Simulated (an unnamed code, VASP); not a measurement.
**SnO2 in two plane-wave programs**

One calculation is typed for both programs; each brings its own data sets. How far apart do they land? Of the first pair: The structure shown is the end of the unnamed-code relaxation below.

Main program and level: unnamed code; plane waves, with VASP 6.6.1 beside it; PBE.

### 1. The structure

The cell holds 3 atoms: 1 Sn and 2 O. Cell: a = 3.227 Å, b = 3.276 Å, c = 28.308 Å, α = 90.0°, β = 90.0°, γ = 119.5°. Vacuum lies along c.

### 2. The unnamed code: relaxation, PBE

The unnamed code runs on its PAW soft_1 files.

This run makes the geometry at which the two programs are then compared.

input.yaml reads:

```yaml
crystal:
  lattice:
    - [3.2272770113, 0.0, 0.0]
    - [-1.6136385057, 2.8508019544, 0.0]
    - [0.0, 0.0, 28.308]
  atoms:
    - { symbol: Sn, position: [0.0, 0.0, 0.3532570298] }
    - { symbol: O, position: [0.3333377523, 0.6666755045, 0.3887312187] }
    - { symbol: O, position: [0.6666622477, 0.3333244955, 0.3177828409] }
  periodic: [true, true, false]
kpoints:
  mp_grid: { grid: [9, 9, 1] }
hamiltonian:
  xc: pbe
  pseudopotentials: { kind: paw, paw: { folder: soft_1 } }
scf:
  occupations: { method: fixed }
output:
  forces: true
  stress: true
  eigenvalues: true
relax:
  adjacent_minimum: "off"
  f_tol: 0.001
  max_steps: 60
```

Run with:

```bash
$ dft run input.yaml --threads 4 --pin off --max-ram 16384MiB --backend cpu --events-out ev --progress --plain --runs-dir out
```

Numbers of over 12 decimals in the logs are rounded to 6 here.

What it wrote:

```text
Warning: output.stress: scf.convergence.dr2_threshold = 1e-9 eV (the default of a walk held to its f_tol) is looser than the 3e-10 eV advised for a printed stress (1e-10 eV for each atom of the cell: 3). What an SCF threshold leaves in a stress goes as its square root, and in the free energy as the threshold itself, and one threshold admits the most on a small cell: [figures from the program's tests cut] Every solve  [...]
Engine: dft, aarch64-unknown-linux-gnu
Pseudopotentials: kind: paw
Pseudopotential: Sn, paw, valence charge 14, recommended cutoff 420 eV (normal), soft_1/Sn.paw
Pseudopotential: O, paw, valence charge 6, recommended cutoff 420 eV (normal), soft_1/O.paw
Functional definition: PBE
  parameter kappa = 0.804
  parameter beta = 0.066725
  exchange = pbe_x(kappa = kappa, mu = beta*pi^2/3)
  correlation = pbe_c(beta = beta)
Crystal: 3 atoms, lattice volume = 260.443 Å³
Basis set: ecut = 420 eV, 5183 PW (Γ), exchange–correlation on 48×48×384 points (8 copies of the dense FFT grid, shifted against one another)
Bands: 17, of which v1, the nominal top of the filled ones, is band 13 counted from 1 (12 counted from 0)
Symmetry: 4 space group operations
Space group: C2/m (ITA 12), of the structure as read, at distance tolerance 6.4e-5 Å
k-points: 25 of 81
Non-local potential: Sn, projectors of the file, l = 0: 2, l = 1: 2, l = 2: 2, l = 3: 1
Non-local potential: O, projectors of the file, l = 0: 2, l = 1: 2, l = 2: 1
PAW form: soft (Blöchl's): semilocal exchange-correlation on the pseudo side does not see the compensation charge
PAW one-centre angular grid: Sn, 590 points (default); XC on 64 Gauss nodes
PAW one-centre angular grid: O, 110 points (default); XC on 64 Gauss nodes
Initial density: superposition of atomic densities (neutral atoms: chi_scale 0, normalization atom)
Initial wavefunctions: pseudopotential atomic-orbital guess
Functional: x = pbe(κ = 0.804, μ = 0.219515), c = pbe(β = 0.066725)
SCF iter   1: F=—  HF=-7161.561066 eV  |F-HF|=—  |Δ(HF+E_count)|=         —  Δρ=6.19e-2  dr2=1.07e1  ethr=3.10e-3  ⟨swp⟩=7.2  Hψ=2515  notcnv=0  defer=43
preconditioner: auto → none  [insulator: Δε(μ)=4.190 eV  Ē_g=19.100 eV  n_scr=16 (ndim 8)  ℏωp=11.7 eV  f_vac=0.806  ε∞_Penn≈1.4]
SCF iter   2: F=—  HF=-7159.558442 eV  |F-HF|=—  |Δ(HF+E_count)|=    2.00e0  Δρ=4.60e-2  dr2=3.48e0  ethr=3.10e-3  ⟨swp⟩=5.5  Hψ=1628  notcnv=0  defer=50
SCF iter   3: F=—  HF=-7158.611358 eV  |F-HF|=—  |Δ(HF+E_count)|=   9.47e-1  Δρ=9.73e-3  dr2=1.19e-1  ethr=3.10e-3  ⟨swp⟩=4.8  Hψ=1347  notcnv=0  defer=43
SCF iter   4: F=—  HF=-7158.600793 eV  |F-HF|=—  |Δ(HF+E_count)|=   1.06e-2  Δρ=1.07e-3  dr2=2.38e-3  ethr=4.58e-4  ⟨swp⟩=3.4  Hψ=910  notcnv=0  defer=50
SCF iter   5: F=—  HF=-7158.599708 eV  |F-HF|=—  |Δ(HF+E_count)|=   1.08e-3  Δρ=3.44e-4  dr2=1.50e-4  ethr=9.15e-6  ⟨swp⟩=4.2  Hψ=1129  notcnv=0  defer=50
SCF iter   6: F=—  HF=-7158.599674 eV  |F-HF|=—  |Δ(HF+E_count)|=   3.44e-5  Δρ=1.23e-4  dr2=2.46e-5  ethr=5.75e-7  ⟨swp⟩=3.5  Hψ=1024  notcnv=0  defer=50
SCF iter   7: F=—  HF=-7158.599673 eV  |F-HF|=—  |Δ(HF+E_count)|=   9.91e-7  Δρ=2.55e-5  dr2=1.12e-6  ethr=9.45e-8  ⟨swp⟩=3.1  Hψ=737  notcnv=0  defer=50
iter 8 did not close the SCF: its close was put off until two iterations running show no level that it waits for move by more than its bar (scf_convergence_deferred on its scf_iter line)
SCF iter   8: F=-7158.599673 eV  HF=-7158.599673 eV  |F-HF|=6.25e-9  |Δ(HF+E_count)|=   1.45e-7  Δρ=2.50e-6  dr2=1.13e-8  ethr=3.85e-10  ⟨swp⟩=20.8  Hψ=4304  notcnv=0
iter 9 did not close the SCF: its close was put off until two iterations running show no level that it waits for move by more than its bar (scf_convergence_deferred on its scf_iter line)
SCF iter   9: F=-7158.599673 eV  HF=-7158.599673 eV  |F-HF|=6.82e-11  |Δ(HF+E_count)|=   8.23e-9  Δρ=2.61e-7  dr2=1.07e-10  ethr=4.35e-11  ⟨swp⟩=3.5  Hψ=1661  notcnv=0
SCF iter  10: F=-7158.599673 eV  HF=-7158.599673 eV  |F-HF|=4.09e-11  |Δ(HF+E_count)|=  4.46e-11  Δρ=4.98e-8  dr2=3.36e-12  ethr=1.00e-12  ⟨swp⟩=3.3  Hψ=1676  notcnv=0
SCF 1 converged in 10 iterations: F = -7158.599673 eV  dr2 = 3.36e-12
  greatest PAW one-centre occupation: 0.996 electrons in one spin orbital (limit 2), on the Sn atom at site 0 (counted from 0), in its partial waves of l = 2
relax step   1: F+E_penalty+E_count = -7158.59967312 eV  Δ(F+E_penalty+E_count) = +0.000e0 eV  max|allowed force component| = 8.904e-2 eV/Å  Δτ_max = 0.0000 Å  (10 SCF iters, dr2 threshold 1.00e-7 eV, accepted)
[...]
relax step   2: F+E_penalty+E_count = -7158.60029729 eV  Δ(F+E_penalty+E_count) = -6.242e-4 eV  max|allowed force component| = 9.528e-3 eV/Å  Δτ_max = 0.0078 Å  (5 SCF iters, dr2 threshold 4.96e-7 eV, accepted)
[...]
relax step   3: F+E_penalty+E_count = -7158.60030649 eV  Δ(F+E_penalty+E_count) = -9.198e-6 eV  max|allowed force component| = 2.258e-3 eV/Å  Δτ_max = 0.0008 Å  (5 SCF iters, dr2 threshold 5.67e-9 eV, accepted)
[...]
relax step   4: F+E_penalty+E_count = -7158.60030697 eV  Δ(F+E_penalty+E_count) = -4.846e-7 eV  max|allowed force component| = 6.481e-5 eV/Å  Δτ_max = 0.0002 Å  (5 SCF iters, accepted)
SCF converged after 5 iterations
Free energy (F): -7158.600307 eV
Harris-Foulkes:  -7158.600307 eV  (|F-HF|=1.02e-10)
Internal energy: -7158.600307 eV  (E = F + TS)
E sigma→0 (E₀):  -7158.600307 eV
Fermi energy:    -8.222382 eV
--- Per-component energies (eV) ---
  E_band       = -501.760188
  E_kinetic    = 504.704899
  E_local      = -42248.508938  (includes V_loc(G=0)·N_el)
  E_nonlocal   = 249.543459
  E_hartree    = 20834.154322
  E_xc         = -267.390145
  E_vxc        = -261.107324  (∫ρ·V_xc dr)
  E_paw        = -4698.188825  (= ΣΔE_a)
  E_vpaw       = -414.702262  (= ΣTr[D̂ρ^β])
  E_aug_tail   = 0.001802  (compensation charges beyond the density's cutoff)
  E_ewald      = 18467.083118
  E_smearing   = -0.000000  (= −TS)
  E_closure    = 0.000000  (closes the sum)
  Σ components = -7158.600307   (vs F -7158.600307, Δ=0.00e0)
--- Forces (eV/Å), atoms counted from 1 ---
  atom   1  Sn    -0.00000000     0.00000000     0.00000000
  atom   2  O     -0.00000000     0.00002737    -0.00006481
  atom   3  O      0.00000000    -0.00002737     0.00006481
  max |Σ_I F_I| component: 7.89e-31 eV/Å
--- 2D stress c σ (N/m, compression-positive) ---
       -0.692710       0.000000       0.000000
        0.000000      -2.389337       0.000000
        0.000000       0.000000       0.000000
  P = ½ c Tr σ = -1.5410 N/m
--- Band table (eV; the first three rows and the last of 25) ---
  k-point 0: bands = [... 9 lower, -9.3999, -9.0526, -8.9784, -8.7787, -5.7844, -2.5833, -0.2285, -0.2043]
  k-point 1: bands = [... 9 lower, -9.7076, -9.2624, -8.8261, -8.5361, -5.2164, -2.1860, -0.0627, 0.0337]
  k-point 2: bands = [... 9 lower, -10.2304, -9.4390, -8.6797, -8.3904, -4.1126, -1.4118, 0.2960, 0.7436]
  k-point 24: bands = [... 9 lower, -11.0925, -9.7950, -8.7359, -8.2417, -2.7808, 0.0793, 0.6484, 2.4906]
--- Relaxed structure (4 steps of the walk, 4 accepted, 0 SCFs on fresh bases) ---
  F+E_penalty+E_count = -7158.60030697 eV   max|allowed force component| = 6.481e-5 eV/Å
  cell:  # Å, volume = 260.4429 Å³
    - [3.2272770113, 2.8301554768135508e-11, 0.0]
    - [-1.613638505675, 2.850802, 0.0]
    - [0.0, 0.0, 28.308]
  atoms:
    - { symbol: Sn, position: [0, 0, 0.353257] }
    - { symbol: O, position: [0.333489, 0.666978, 0.388484] }
    - { symbol: O, position: [0.666511, 0.333022, 0.318030] }
```

Elapsed: 7.2 s, on 4 threads of Arm Neoverse V2, shared host; peak memory 0.54 GiB.

In the SCF lines HF is the Harris–Foulkes energy and dr2 the Hartree energy of the density residual, in eV; the loop may stop once dr2 is under the threshold and the program's other checks hold. Hψ counts applications of the Hamiltonian.

### 3. VASP: single point, PBE, relaxed atoms in a fixed cell, pair 1

The same cell, functional and mesh now go to VASP, with its own data sets.

Lines of VASP's logs that name or quote its potential files are left out.

INCAR reads:

```
SYSTEM = SnO2
PREC = Accurate
ENCUT = 520
EDIFF = 1E-06
NELM = 120
ISMEAR = 0
SIGMA = 0.01
LREAL = .FALSE.
ALGO = Normal
GGA = PE
NBANDS = 19
LORBIT = 11
LWAVE = .FALSE.
LCHARG = .FALSE.
ISIF = 2
LDIPOL = .TRUE.
IDIPOL = 3
DIPOL = 0.5 0.5 0.353
LVHAR = .TRUE.
LASPH = .TRUE.
GGA_COMPAT = .FALSE.
EFERMI = MIDGAP
NELMDL = -8
KPAR = 2
```

POSCAR reads:

```
SnO2
1.0
    3.2272770113      0.0000000000      0.0000000000
   -1.6136385057      2.8508019544      0.0000000000
    0.0000000000      0.0000000000     28.3080000000
Sn O
1 2
Direct
    0.0000000000      0.0000000000      0.3532570298
    0.3334891146      0.6669782293      0.3884838849
    0.6665108854      0.3330217707      0.3180301747
```

KPOINTS reads:

```
Automatic mesh
0
Gamma
9 9 1
0 0 0
```

The projector-augmented-wave data sets are Sn_d and O (PBE family, release 64).

Run with:

```bash
$ mpirun -np 2 vasp_std
```

What it wrote:

```text
[banner, memory and clock lines left out]
running    2 mpi-ranks, on    1 nodes
 distrk:  each k-point on    1 cores,    2 groups
 distr:  one band on    1 cores,    1 groups

 POSCAR found type information on POSCAR SnO
 POSCAR found :  2 types and       3 ions
 LDA part: xc-table for (Slater+PW92), standard interpolation
 POSCAR, INCAR and KPOINTS ok, starting setup
 FFT: planning ... GRIDC
 FFT: planning ... GRID_SOFT
 FFT: planning ... GRID
 WAVECAR not read
 entering main loop
       N       E                     dE             d eps       ncg     rms          rms(c)
DAV:   1     0.238932198262E+03    0.23893E+03   -0.11654E+04  1110   0.111E+03
DAV:   2     0.157256471351E+02   -0.22321E+03   -0.21476E+03  1302   0.270E+02
DAV:   3    -0.203034567197E+02   -0.36029E+02   -0.35939E+02  1232   0.130E+02
DAV:   4    -0.211905738313E+02   -0.88712E+00   -0.88659E+00  1323   0.244E+01
DAV:   5    -0.212017085411E+02   -0.11135E-01   -0.11134E-01  1305   0.274E+00
DAV:   6    -0.212020250905E+02   -0.31655E-03   -0.31655E-03  1345   0.426E-01
DAV:   7    -0.212020364818E+02   -0.11391E-04   -0.11391E-04  1381   0.621E-02
DAV:   8    -0.212020365557E+02   -0.73900E-07   -0.73910E-07  1113   0.610E-03    0.107E+01
DAV:   9    -0.181917583866E+02    0.30103E+01   -0.14357E+01  1520   0.607E+01    0.443E+00
DAV:  10    -0.181945497615E+02   -0.27914E-02   -0.78247E-01   992   0.688E+00    0.225E+00
DAV:  11    -0.181745110872E+02    0.20039E-01   -0.86064E-02  1156   0.300E+00    0.725E-01
DAV:  12    -0.181717546149E+02    0.27565E-02   -0.15578E-02  1474   0.191E+00    0.105E-01
DAV:  13    -0.181723635551E+02   -0.60894E-03   -0.22151E-03  1154   0.444E-01    0.401E-02
DAV:  14    -0.181723905108E+02   -0.26956E-04   -0.15851E-04  1430   0.123E-01    0.174E-02
DAV:  15    -0.181724149698E+02   -0.24459E-04   -0.12402E-05  1231   0.245E-02    0.101E-02
DAV:  16    -0.181725040901E+02   -0.89120E-04   -0.13168E-05  1309   0.424E-02    0.653E-03
DAV:  17    -0.181726415570E+02   -0.13747E-03   -0.24151E-05  1155   0.218E-02    0.599E-03
DAV:  18    -0.181726726140E+02   -0.31057E-04   -0.37535E-06  1052   0.170E-02    0.110E-03
DAV:  19    -0.181726932625E+02   -0.20648E-04   -0.49480E-07  1080   0.446E-03    0.104E-03
DAV:  20    -0.181727118870E+02   -0.18625E-04   -0.53941E-07   996   0.330E-03    0.840E-04
DAV:  21    -0.181727195584E+02   -0.76714E-05   -0.29773E-07  1045   0.411E-03    0.326E-04
DAV:  22    -0.181727214906E+02   -0.19322E-05   -0.30289E-08  1151   0.103E-03    0.330E-04
DAV:  23    -0.181727229357E+02   -0.14451E-05   -0.14519E-08   948   0.798E-04    0.114E-04
DAV:  24    -0.181727232685E+02   -0.33281E-06   -0.24944E-09  1044   0.365E-04
   1 F= -.18172723E+02 E0= -.18172723E+02  d E =0.000000E+00
```

OUTCAR, selected parts (step 3):

```text
ion  position               nearest neighbor table
   1  0.000  0.000  0.353-   2 2.12   3 2.12   3 2.12   2 2.12   3 2.15   2 2.15
   2  0.333  0.667  0.388-   1 2.12   1 2.12   1 2.15
   3  0.667  0.333  0.318-   1 2.12   1 2.12   1 2.15

  LATTYP: Found a base centered orthorhombic cell.
 ALAT       =     3.2272770113
 B/A-ratio  =     1.7666918237
 C/A-ratio  =     8.7714813141

 Subroutine GETGRP returns: Found  4 space group operations
 (whereof  2 operations were pure point group operations)

The static configuration has the point symmetry C_1h.
 The point group associated with its full space group is C_2h.

 Found     25 irreducible k-points:

   k-points           NKPTS =     25   k-points in BZ     NKDIM =     25   number of bands    NBANDS=     19

   dimension x,y,z NGX =    24 NGY =   24 NGZ =  216
   dimension x,y,z NGXF=    48 NGYF=   48 NGZF=  432

   ENCUT  =  520.0 eV  38.22 Ry    6.18 a.u.   6.00  6.09 52.63*2*pi/ulx,y,z

   NELECT =      26.0000    total number of electrons

 k-points in reciprocal lattice and weights: Automatic mesh
   0.00000000  0.00000000  0.00000000       0.012
   0.11111111  0.00000000  0.00000000       0.049
   0.22222222  0.00000000  0.00000000       0.049
   0.33333333  0.00000000  0.00000000       0.049
   0.44444444  0.00000000  0.00000000       0.049
   0.00000000  0.11111111  0.00000000       0.025
   0.11111111  0.11111111  0.00000000       0.049
   0.22222222  0.11111111  0.00000000       0.049
   0.33333333  0.11111111  0.00000000       0.049
[...]
0.00000000  0.44444444  0.00000000       0.025
   0.11111111  0.44444444  0.00000000       0.025

 dipolmoment           0.000000      0.000000      0.000003 electrons x Angstroem

 average (electrostatic) potential at core
       1-111.4853       2 -79.6805       3 -79.6805

 E-fermi :  -5.1038

 k-point     1 :       0.0000    0.0000    0.0000
  band No.  band energies     occupation
    ...
      9      -7.5408      2.00000
     10      -7.5004      2.00000
     11      -7.1533      2.00000
     12      -7.0789      2.00000
     13      -6.8761      2.00000
     14      -3.8954      0.00000
     15      -0.6843      0.00000
     16       1.6855      0.00000
     17       1.7197      0.00000
     18       2.0133      0.00000
    ...

 k-point     2 :       0.1111    0.0000    0.0000
  band No.  band energies     occupation
    ...
      9      -8.0801      2.00000
     10      -7.8602      2.00000
     11      -7.3742      2.00000
     12      -6.9782      2.00000
     13      -6.6058      2.00000
     14      -3.3138      0.00000
     15      -0.2977      0.00000
     16       1.8633      0.00000
     17       1.9632      0.00000
     18       2.2308      0.00000
    ...

 k-point     3 :       0.2222    0.0000    0.0000
  band No.  band energies     occupation
    ...
      9      -9.0037      2.00000
     10      -8.4161      2.00000
     11      -7.5332      2.00000
     12      -6.8360      2.00000
     13      -6.4729      2.00000
     14      -2.2052      0.00000
     15       0.4215      0.00000
     16       2.2531      0.00000
     17       2.6871      0.00000
     18       2.8852      0.00000
    ...

  Total       -0.1863073     -1.1708489      0.0489242      0.0000000     -0.0087869      0.0000000
  in kB       -1.1461144     -7.2027602      0.3009691      0.0000000     -0.0540547      0.0000000
  external PRESSURE =      -2.6826352 kB  Pullay stress =       0.0000000 kB

  energy-cutoff  :      520.00
  volume of cell :      260.44
      direct lattice vectors                 reciprocal lattice vectors
     3.227277011  0.000000000  0.000000000     0.309858744  0.175389244  0.000000000
    -1.613638506  2.850801954  0.000000000     0.000000000  0.350778488  0.000000000
     0.000000000  0.000000000 28.308000000     0.000000000  0.000000000  0.035325703

 POSITION                                       TOTAL-FORCE (eV/Angst)
 -----------------------------------------------------------------------------------
      0.00000      0.00000     10.00000         0.000000      0.000000      0.000000
     -0.00000      1.90142     10.99720         0.000000     -0.004484      0.052108
      1.61364      0.94938      9.00280        -0.000000      0.004484     -0.052108
 -----------------------------------------------------------------------------------
    total drift:                               -0.000000     -0.000002      0.000091

  FREE ENERGIE OF THE ION-ELECTRON SYSTEM (eV)
  ---------------------------------------------------
  free  energy   TOTEN  =       -18.1727232685 eV

  energy  without entropy=      -18.1727232685  energy(sigma->0) =      -18.17272327

 vacuum level on the upper side and lower side of the slab         1.916         1.916

 total charge
# of ion       s       p       d       tot
------------------------------------------
    1        0.917   1.009  10.288  12.214
    2        1.576   3.414   0.000   4.990
    3        1.576   3.414   0.000   4.990
--------------------------------------------------
tot          4.068   7.837  10.288  22.193

[... 3 further parts left out ...]
```

The run ends at a pressure of -0.27 GPa, with forces up to 0.052 eV/Å.

### 4. Differences

Known differences besides the potentials themselves: fixed occupations in the unnamed code, narrow Gaussian smearing in VASP; the unnamed code cuts the interaction across the vacuum, VASP repeats the sheet with a dipole correction (LDIPOL); the cutoff is 420 eV in the unnamed code and 520 eV in VASP. Total energies have different zeros and are not compared.

Compared:

| quantity | unnamed code | VASP | difference |
| --- | --- | --- | --- |
| gap on the k mesh (eV) | 2.438 | 2.417 | +0.021 |

Forces (eV/Å; atoms numbered as in POSCAR):

| atom | unnamed code x, y, z | VASP x, y, z |
| --- | --- | --- |
| Sn1 | 0.000, 0.000, 0.000 | 0.000, 0.000, 0.000 |
| O2 | 0.000, 0.000, 0.000 | 0.000, -0.004, 0.052 |
| O3 | 0.000, 0.000, 0.000 | 0.000, 0.004, -0.052 |

The forces differ by 25 meV/Å r.m.s., where the r.m.s. force is 0.000 eV/Å in the unnamed code and 0.025 eV/Å in VASP: the atoms lie near their places of rest in the unnamed code, so a percentage would say little (all taken over all components). A gap on the mesh is an upper bound, since the band edges may lie between its points. Where the cell holds vacuum, a pressure given here is an average over it and none of the material.

### 5. The unnamed code: relaxation, PBE

This run makes the geometry at which the two programs are then compared.

The structure compared here is the end of the unnamed-code relaxation.

input.yaml, the sections that differ from step 2:

```yaml
crystal:
  lattice:
    - [3.2272770113, 0.0, 0.0]
    - [-1.6136385057, 2.8787509932, 0.0]
    - [0.0, 0.0, 28.308]
  atoms:
    - { symbol: Sn, position: [0.0, 0.0, 0.3532570298] }
    - { symbol: O, position: [0.3334891146, 0.6669782293, 0.3884838849] }
    - { symbol: O, position: [0.6665108854, 0.3330217707, 0.3180301747] }
  periodic: [true, true, false]
# kpoints, hamiltonian, scf, output, relax: as in step 2
```

Run with:

```bash
$ dft run input.yaml --threads 4 --pin off --max-ram 16384MiB --backend cpu --events-out ev --progress --plain --runs-dir out
```

What it wrote:

```text
[...]
Crystal: 3 atoms, lattice volume = 262.996 Å³
Basis set: ecut = 420 eV, 5231 PW (Γ), exchange–correlation on 48×48×384 points (8 copies of the dense FFT grid, shifted against one another)
Bands: 17, of which v1, the nominal top of the filled ones, is band 13 counted from 1 (12 counted from 0)
Symmetry: 4 space group operations
[...]
--- Relaxed structure (4 steps of the walk, 4 accepted, 0 SCFs on fresh bases) ---
  F+E_penalty+E_count = -7158.58378937 eV   max|allowed force component| = 7.394e-5 eV/Å
  cell:  # Å, volume = 262.9962 Å³
    - [3.2272770113, 2.8026782391440425e-11, 0.0]
    - [-1.613638505675, 2.878751, 0.0]
    - [0.0, 0.0, 28.308]
  atoms:
    - { symbol: Sn, position: [0, 0, 0.3532570298] }
    - { symbol: O, position: [0.333760, 0.667520, 0.388242] }
    - { symbol: O, position: [0.666240, 0.332480, 0.318272] }
[key lines of the parts left out:]
SCF converged after 5 iterations
Free energy (F): -7158.583789 eV
Fermi energy:    -8.171961 eV
P = ½ c Tr σ = -2.2353 N/m
```

Run time: 7.5 s. Hardware: 4 threads of Arm Neoverse V2, shared host; peak memory 0.54 GiB.

(Continued in part 2 of 2.)

[Lines on the potential files, build, host, timing and source positions are cut from VASP's logs without a mark.]

[Logs are printed without paths, hosts, clocks, repeated set-up lines and the standing remarks that a program may print on its own settings, such as how far it seeks lower states.]

[Hosts, paths, dates, database ids (printed as entryN), source tags and the programs' standing remarks are cut or masked in the printed files.]

[VASP runs that did not converge can be left out without a line of their own.]
